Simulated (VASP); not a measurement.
All values below come from PBEsol GGA, VASP's PBE PAW potentials (set 64) (plane waves; VASP).

VASP ran on this input.

### INCAR
```
! general
SYSTEM  = CrMoO4
PREC    = Accurate
ENCUT   = 400
LREAL   = .FALSE.   ! projection in real space or not
LASPH   = .TRUE.   ! aspherical one-centre terms

! electronic loop
EDIFF   = 1E-6
NELM    = 100   ! most electronic steps
ALGO    = Normal   ! blocked Davidson
LMAXMIX = 4

! smearing
ISMEAR  = -1   ! Fermi-Dirac
SIGMA   = 0.136   ! width (eV)

! functional
GGA     = PS   ! PBEsol

! spin
ISPIN   = 2   ! spin-polarised

! ions
IBRION  = 2
NSW     = 50
ISIF    = 3   ! ions, shape and volume
EDIFFG  = -0.01   ! ionic stop

! output
LWAVE   = .FALSE.
LCHARG  = .FALSE.
LORBIT  = 11   ! lm-projected
```

File POSCAR:
```
CrMoO4
1
    3.2227300000    -3.3324550000     0.0000000000
    3.2227300000     3.3324550000     0.0000000000
    0.0000000000     0.0000000000     2.9124500000
Cr Mo O
1 1 4
Direct
  0.0000000000   0.0000000000   0.0000000000
  0.5000000000   0.5000000000   0.5000000000
  0.2041500000   0.2041500000   0.5000000000
  0.7958500000   0.7958500000   0.5000000000
  0.2947900000   0.7052100000   0.0000000000
  0.7052100000   0.2947900000   0.0000000000
```

KPOINTS:
```
Automatic
0
Gamma
  4 4 6
```

POTCAR, in this order: Cr_pv Mo_sv O (PBE.64 set). Program: vasp_std. The INCAR's line for the spin-polarised start is left out here.

Output of the run:

OSZICAR:
```
...
DAV:   6    -0.546084495185E+02    0.28897E-03   -0.42672E-03  4320   0.418E-01    0.256E-01
DAV:   7    -0.546084237557E+02    0.25763E-04   -0.49387E-04  4565   0.166E-01    0.105E-01
DAV:   8    -0.546084010933E+02    0.22662E-04   -0.11425E-04  4826   0.858E-02    0.324E-02
DAV:   9    -0.546083986682E+02    0.24252E-05   -0.17946E-05  4417   0.309E-02    0.170E-02
DAV:  10    -0.546083993115E+02   -0.64336E-06   -0.33774E-06  3264   0.123E-02
   4 F= -.54608399E+02 E0= -.54481004E+02  d E =-.109630E+00  mag=     0.0033
       N       E                     dE             d eps       ncg     rms          rms(c)
DAV:   1    -0.546157580130E+02   -0.73593E-02   -0.15731E+00  3704   0.788E+00    0.116E+00
DAV:   2    -0.546137142724E+02    0.20437E-02   -0.32764E-02  4047   0.121E+00    0.525E-01
DAV:   3    -0.546135779216E+02    0.13635E-03   -0.70127E-03  4420   0.451E-01    0.430E-01
DAV:   4    -0.546130051825E+02    0.57274E-03   -0.91966E-03  4498   0.617E-01    0.338E-01
DAV:   5    -0.546125075094E+02    0.49767E-03   -0.19861E-03  4454   0.350E-01    0.134E-01
DAV:   6    -0.546127607800E+02   -0.25327E-03   -0.31067E-04  4643   0.995E-02    0.198E-01
DAV:   7    -0.546123554321E+02    0.40535E-03   -0.72533E-04  4058   0.139E-01    0.843E-02
DAV:   8    -0.546123478594E+02    0.75727E-05   -0.76925E-05  4904   0.460E-02    0.467E-02
DAV:   9    -0.546123528240E+02   -0.49645E-05   -0.13676E-05  4327   0.224E-02    0.106E-02
DAV:  10    -0.546123539203E+02   -0.10963E-05   -0.24982E-06  3228   0.109E-02    0.470E-03
DAV:  11    -0.546123540583E+02   -0.13802E-06   -0.34914E-07  1986   0.449E-03
   5 F= -.54612354E+02 E0= -.54482311E+02  d E =-.113584E+00  mag=    -0.0001
       N       E                     dE             d eps       ncg     rms          rms(c)
DAV:   1    -0.548030301303E+02   -0.19068E+00   -0.22338E+01  3696   0.318E+01    0.353E+00
DAV:   2    -0.548831334052E+02   -0.80103E-01   -0.13442E+00  4278   0.765E+00    0.469E+00
DAV:   3    -0.547090897562E+02    0.17404E+00   -0.10021E+00  4427   0.710E+00    0.199E+00
DAV:   4    -0.546742218010E+02    0.34868E-01   -0.88404E-02  4759   0.271E+00    0.905E-01
DAV:   5    -0.546701320893E+02    0.40897E-02   -0.10157E-02  4688   0.912E-01    0.423E-01
DAV:   6    -0.546697544948E+02    0.37759E-03   -0.16036E-03  4431   0.290E-01    0.205E-01
DAV:   7    -0.546696821283E+02    0.72366E-04   -0.25363E-04  4967   0.132E-01    0.585E-02
DAV:   8    -0.546696789197E+02    0.32085E-05   -0.44665E-05  4895   0.478E-02    0.311E-02
DAV:   9    -0.546696786281E+02    0.29158E-06   -0.70374E-06  4412   0.222E-02
   6 F= -.54669679E+02 E0= -.54554039E+02  d E =-.573246E-01  mag=     0.0012
       N       E                     dE             d eps       ncg     rms          rms(c)
DAV:   1    -0.546745489476E+02   -0.48700E-02   -0.56746E-01  3706   0.507E+00    0.574E-01
DAV:   2    -0.546771700761E+02   -0.26211E-02   -0.35205E-02  4310   0.129E+00    0.819E-01
DAV:   3    -0.546719730140E+02    0.51971E-02   -0.26712E-02  4509   0.115E+00    0.311E-01
DAV:   4    -0.546710787640E+02    0.89425E-03   -0.21148E-03  4833   0.408E-01    0.126E-01
DAV:   5    -0.546709986513E+02    0.80113E-04   -0.24805E-04  4640   0.135E-01    0.656E-02
DAV:   6    -0.546710133738E+02   -0.14722E-04   -0.57068E-05  4765   0.513E-02    0.572E-02
DAV:   7    -0.546710594251E+02   -0.46051E-04   -0.45674E-05  4532   0.360E-02    0.770E-02
DAV:   8    -0.546709904341E+02    0.68991E-04   -0.91629E-05  4079   0.517E-02    0.387E-02
DAV:   9    -0.546709748584E+02    0.15576E-04   -0.64568E-05  4585   0.398E-02    0.126E-02
DAV:  10    -0.546709809829E+02   -0.61245E-05   -0.20166E-06  3198   0.114E-02    0.467E-03
DAV:  11    -0.546709812498E+02   -0.26692E-06   -0.22554E-07  2100   0.372E-03
   7 F= -.54670981E+02 E0= -.54557264E+02  d E =-.586272E-01  mag=    -0.0000
       N       E                     dE             d eps       ncg     rms          rms(c)
DAV:   1    -0.547736608316E+02   -0.10268E+00   -0.60247E+00  3696   0.185E+01    0.390E+00
DAV:   2    -0.547466456070E+02    0.27015E-01   -0.46681E-01  4172   0.597E+00    0.276E+00
DAV:   3    -0.547243396391E+02    0.22306E-01   -0.55377E-01  4533   0.537E+00    0.245E+00
DAV:   4    -0.546762208174E+02    0.48119E-01   -0.15388E-01  4438   0.279E+00    0.402E-01
DAV:   5    -0.546748684708E+02    0.13523E-02   -0.56593E-03  4396   0.573E-01    0.267E-01
DAV:   6    -0.546746844493E+02    0.18402E-03   -0.78827E-04  4418   0.250E-01    0.115E-01
DAV:   7    -0.546746179302E+02    0.66519E-04   -0.19494E-04  4645   0.109E-01    0.383E-02
DAV:   8    -0.546746146922E+02    0.32381E-05   -0.35246E-05  4769   0.405E-02    0.158E-02
DAV:   9    -0.546746154693E+02   -0.77712E-06   -0.44855E-06  3805   0.138E-02
   8 F= -.54674615E+02 E0= -.54567324E+02  d E =-.363422E-02  mag=     0.0022
       N       E                     dE             d eps       ncg     rms          rms(c)
DAV:   1    -0.546975599258E+02   -0.22945E-01   -0.10944E+00  3700   0.790E+00    0.166E+00
DAV:   2    -0.546973745043E+02    0.18542E-03   -0.10805E-01  4244   0.281E+00    0.144E+00
DAV:   3    -0.546868136322E+02    0.10561E-01   -0.11234E-01  4499   0.230E+00    0.947E-01
DAV:   4    -0.546795669931E+02    0.72466E-02   -0.21883E-02  4297   0.104E+00    0.193E-01
DAV:   5    -0.546793309641E+02    0.23603E-03   -0.90297E-04  4552   0.253E-01    0.106E-01
DAV:   6    -0.546793583384E+02   -0.27374E-04   -0.26176E-04  4212   0.119E-01    0.879E-02
DAV:   7    -0.546794799582E+02   -0.12162E-03   -0.13495E-04  4869   0.636E-02    0.125E-01
DAV:   8    -0.546792676131E+02    0.21235E-03   -0.36877E-04  4168   0.986E-02    0.535E-02
DAV:   9    -0.546792456207E+02    0.21992E-04   -0.12899E-04  4757   0.588E-02    0.209E-02
DAV:  10    -0.546792594758E+02   -0.13855E-04   -0.48636E-06  3817   0.180E-02    0.934E-03
DAV:  11    -0.546792597972E+02   -0.32149E-06   -0.86715E-07  2129   0.716E-03
   9 F= -.54679260E+02 E0= -.54569346E+02  d E =-.827855E-02  mag=    -0.0001
       N       E                     dE             d eps       ncg     rms          rms(c)
DAV:   1    -0.546928445413E+02   -0.13585E-01   -0.40944E-01  3714   0.547E+00    0.140E+00
DAV:   2    -0.547070444497E+02   -0.14200E-01   -0.13259E-01  4268   0.314E+00    0.178E+00
DAV:   3    -0.546824323053E+02    0.24612E-01   -0.12314E-01  4408   0.244E+00    0.636E-01
DAV:   4    -0.546794012577E+02    0.30310E-02   -0.13499E-02  4029   0.654E-01    0.193E-01
DAV:   5    -0.546790427909E+02    0.35847E-03   -0.77137E-04  4490   0.289E-01    0.915E-02
DAV:   6    -0.546790190861E+02    0.23705E-04   -0.18588E-04  4275   0.946E-02    0.443E-02
DAV:   7    -0.546790074315E+02    0.11655E-04   -0.30198E-05  4698   0.395E-02    0.151E-02
DAV:   8    -0.546790067498E+02    0.68172E-06   -0.13055E-05  4321   0.216E-02    0.111E-02
DAV:   9    -0.546790083340E+02   -0.15842E-05   -0.20974E-06  2250   0.881E-03    0.142E-02
DAV:  10    -0.546790064757E+02    0.18583E-05   -0.18487E-06  2260   0.837E-03    0.903E-03
DAV:  11    -0.546790052835E+02    0.11922E-05   -0.35361E-06  2561   0.980E-03    0.293E-03
DAV:  12    -0.546790055791E+02   -0.29557E-06   -0.22561E-07  1977   0.351E-03
  10 F= -.54679006E+02 E0= -.54568922E+02  d E =0.254218E-03  mag=     0.0001
       N       E                     dE             d eps       ncg     rms          rms(c)
DAV:   1    -0.546839586854E+02   -0.49534E-02   -0.12616E-01  3707   0.303E+00    0.781E-01
DAV:   2    -0.546880908713E+02   -0.41322E-02   -0.43322E-02  4294   0.172E+00    0.947E-01
DAV:   3    -0.546806980288E+02    0.73928E-02   -0.38541E-02  4390   0.139E+00    0.349E-01
DAV:   4    -0.546798087071E+02    0.88932E-03   -0.42273E-03  4053   0.371E-01    0.965E-02
DAV:   5    -0.546797091601E+02    0.99547E-04   -0.23670E-04  4444   0.153E-01    0.538E-02
DAV:   6    -0.546797075912E+02    0.15690E-05   -0.52352E-05  4254   0.498E-02    0.267E-02
DAV:   7    -0.546797069008E+02    0.69035E-06   -0.89187E-06  4651   0.216E-02
  11 F= -.54679707E+02 E0= -.54569729E+02  d E =-.447104E-03  mag=     0.0019
```

OUTCAR:
```
------------------------ aborting loop because EDIFF is reached ----------------------------------------
  FORCE on cell =-STRESS in cart. coord.  units (eV):
  Direction    XX          YY          ZZ          XY          YZ          ZX
  --------------------------------------------------------------------------------------
  Total       -0.0333788     -0.0087140     -0.0178353     -0.0000000      0.0000000      0.0000000
  in kB       -0.9150351     -0.2388835     -0.4889295     -0.0000000      0.0000000      0.0000000
  external PRESSURE =      -0.5476160 kB  Pullay stress =       0.0000000 kB
  volume of cell :       58.44
      direct lattice vectors                 reciprocal lattice vectors
     3.261818998 -3.314159362  0.000000000     0.153288702 -0.150867821  0.000000000
     3.261818998  3.314159362  0.000000000     0.153288702  0.150867821  0.000000000
     0.000000000  0.000000000  2.703214840     0.000000000  0.000000000  0.369929902
 POSITION                                       TOTAL-FORCE (eV/Angst)
 -----------------------------------------------------------------------------------
      0.00000      0.00000      0.00000        -0.000000      0.000000     -0.000000
      3.26182      0.00000      1.35161        -0.000000      0.000000     -0.000000
      1.33396      0.00000      1.35161         0.006451      0.000000     -0.000000
      5.18967      0.00000      1.35161        -0.006451      0.000000     -0.000000
      3.26182      1.46206      0.00000        -0.000000     -0.002938      0.000000
      3.26182     -1.46206      0.00000        -0.000000      0.002938     -0.000000
 -----------------------------------------------------------------------------------
    total drift:                                0.000000      0.000000      0.000000
  FREE ENERGIE OF THE ION-ELECTRON SYSTEM (eV)
  ---------------------------------------------------
  free  energy   TOTEN  =       -54.6797069008 eV

  energy  without entropy=      -54.4597520444  energy(sigma->0) =      -54.56972947

 total charge

# of ion       s       p       d       tot
------------------------------------------
    1        0.365   6.499   4.198  11.063
    2        2.344   6.325   3.836  12.505
    3        1.585   3.488   0.000   5.073
    4        1.585   3.488   0.000   5.073
    5        1.586   3.485   0.000   5.071
    6        1.586   3.485   0.000   5.071
--------------------------------------------------
tot          9.052  26.769   8.034  43.856

 magnetization (x)

# of ion       s       p       d       tot
------------------------------------------
    1        0.000   0.000   0.002   0.002
    2        0.000   0.000  -0.000  -0.000
    3        0.000   0.000   0.000   0.000
    4        0.000   0.000   0.000   0.000
    5        0.000   0.000   0.000   0.000
    6        0.000   0.000   0.000   0.000
--------------------------------------------------
tot          0.000   0.000   0.002   0.002

 reached required accuracy - stopping structural energy minimisation
```
(Selected blocks of OUTCAR.)

**CONTCAR**
```
CrMoO4
   1.00000000000000
     3.2618189978112406   -3.3141593624823691    0.0000000000000000
     3.2618189978112406    3.3141593624823691    0.0000000000000000
     0.0000000000000000    0.0000000000000000    2.7032148398968205
  Cr              Mo              O
     1     1     4
Direct
     0.0000000000000000    0.0000000000000000    0.0000000000000000
     0.5000000000000000    0.5000000000000000    0.5000000000000000
     0.2044816797233920    0.2044816797233920    0.5000000000000000
     0.7955183202766081    0.7955183202766081    0.5000000000000000
     0.2794222063517319    0.7205777936482683    0.0000000000000000
     0.7205777936482683    0.2794222063517319    0.0000000000000000
```

At this cut-off the stress carries a Pulay error, which pulls relaxed volumes low. Energy and stress use the plane-wave basis of the starting cell. The run has a spin-polarised start. The moments vanished during the run, so the relaxed cell and energy are those of a non-magnetic state. A state with moments on Cr may lie lower and have a different cell; other spin orders were not tried in this run.

The structure comes from a computed database's CrMoO4 entry; how it stands against other phases isn't given here. This run relaxes it. Symmetry was kept, so distortions that lower it aren't found. The k-mesh is coarse (spacing up to 0.39 per Å, 2π included), so the numbers may not be converged in it. The run is one of a series of settings (EDIFFG = -0.01, IBRION = 2, ISIF = 3, NSW = 50 against the base run), some of them coarse on purpose.
